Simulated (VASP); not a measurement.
Here is the system:

```yaml
crystal:
  lattice:
    - [0.00000, 4.04889, 4.04889]
    - [4.04889, 0.00000, 4.04889]
    - [4.04889, 4.04889, 0.00000]
  atoms:
    - { symbol: Al, position: [0.62500, 0.12500, 0.62500] }
    - { symbol: Al, position: [0.12500, 0.62500, 0.62500] }
    - { symbol: Al, position: [0.62500, 0.62500, 0.12500] }
    - { symbol: Al, position: [0.62500, 0.62500, 0.62500] }
    - { symbol: Zn, position: [0.00000, 0.00000, 0.00000] }
    - { symbol: Zn, position: [0.25000, 0.25000, 0.25000] }
    - { symbol: O, position: [0.38902, 0.83294, 0.38902] }
    - { symbol: O, position: [0.41706, 0.86098, 0.86098] }
    - { symbol: O, position: [0.38902, 0.38902, 0.83294] }
    - { symbol: O, position: [0.86098, 0.41706, 0.86098] }
    - { symbol: O, position: [0.38902, 0.38902, 0.38902] }
    - { symbol: O, position: [0.86098, 0.86098, 0.86098] }
    - { symbol: O, position: [0.83294, 0.38902, 0.38902] }
    - { symbol: O, position: [0.86098, 0.86098, 0.41706] }
```

Method: PBEsol GGA, VASP's PBE PAW potentials (set 64) (plane waves; VASP 6.6.1). Numerical set-up: LREAL = Auto, 520 eV cut-off, 6×6×6 Γ-centred mesh, Gaussian smearing of 0.010 eV, potentials Al Zn O.

**Question.** Estimate the energy per atom (σ→0), band gap (on the k-mesh) with the smallest direct gap where there is one.

**Answer.** 
```
Quantity                                     Result
-----------------------------------  --------------
band gap (on the k-mesh)                    3.97 eV
smallest direct gap (on the k-mesh)         3.97 eV
energy per atom (σ→0)                -7.068 eV/atom
```

Only differences to runs with the same potentials and settings are physical.

The compound is ZnAl2O4 in the spinel structure. It was relaxed first.
